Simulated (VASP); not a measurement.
```yaml
crystal:
  lattice:
    - [1.50500, -2.60674, 0.00000]
    - [1.50500, 2.60674, 0.00000]
    - [0.00000, 0.00000, 3.26000]
  atoms:
    - { symbol: Al, position: [0.00000, 0.00000, 0.00000] }
    - { symbol: B, position: [0.33333, 0.66667, 0.50000] }
    - { symbol: B, position: [0.66667, 0.33333, 0.50000] }
```
Cell charge -0.02.

These are PBE GGA, VASP's PBE PAW potentials (set 64) (plane waves; VASP 6.6.1) values and carry that method's errors. Settings: NELECT = 9.02, 520 eV cut-off, 11×11×9 Γ-centred mesh, Gaussian smearing of 0.050 eV, potentials Al B.

The cell is charged, with a uniform compensating background.

**Question.** Give the stress tensor in GPa (positive for a compressed cell).

**Answer.** 
```
0.08  0.00  0.00
0.00  0.08  0.00
0.00  0.00  5.97
```
The pressure is its mean diagonal, 2.04 GPa.

The compound is AlB2 in the AlB2 type structure. The cell was not relaxed at this level. The run is one of a series of settings (ISMEAR = 0, NELECT = 9.02, SIGMA = 0.05 against the base run), some of them coarse on purpose. The electron count is odd and the run is not spin-polarised, which forces a metal.
